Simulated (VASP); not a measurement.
```
HgPd
1.0
    3.06139     0.00000     0.00000
    0.00000     3.06139     0.00000
    0.00000     0.00000     3.77477
Hg Pd
1 1
Cartesian
  0.00000   0.00000   0.00000
  1.53069   1.53069   1.88739
```

The base run (VASP): PBE GGA, plane waves, VASP's PBE PAW potentials (set 64). Numerical set-up: 400 eV cut-off, 11×11×9 Γ-centred mesh, first-order Methfessel-Paxton smearing of 0.10 eV, potentials Hg Pd.

One setting is varied; ΔE counts from the most expensive setting. The base run took about 30 core-seconds. Times come from single runs on busy shared machines, so they are rough: good to a factor of about 2.

The base run's pressure lies -0.25 GPa from that at 775 eV (Pulay error).

| setting | cost over the base run | electronic steps | ΔE (meV/atom) | pressure (GPa) |
|---|---|---|---|---|
| KGAMMA = .TRUE., KSPACING = 0.6, KPOINTS file removed | about 1/5 | 12 | 57.7 | 2.08 |
| KGAMMA = .TRUE., KSPACING = 0.5, KPOINTS file removed | about 1/4 | 12 | -15.2 | 2.43 |
| KGAMMA = .TRUE., KSPACING = 0.4, KPOINTS file removed | about 1/3 | 12 | 8.3 | 2.34 |
| KGAMMA = .TRUE., KSPACING = 0.35, KPOINTS file removed | about 1/3 | 12 | 8.3 | 2.34 |
| base run | reference | 12 | 0.5 | 2.71 |
| KGAMMA = .TRUE., KSPACING = 0.16, KPOINTS file removed | within a factor of 2 | 12 | 0.0 | 2.64 |

Left out are runs that failed, have no time on record or changed the cell.

The structure comes from a computed database's HgPd entry (P4/mmm); how it stands against other phases isn't given here. The cell was not relaxed at this level.
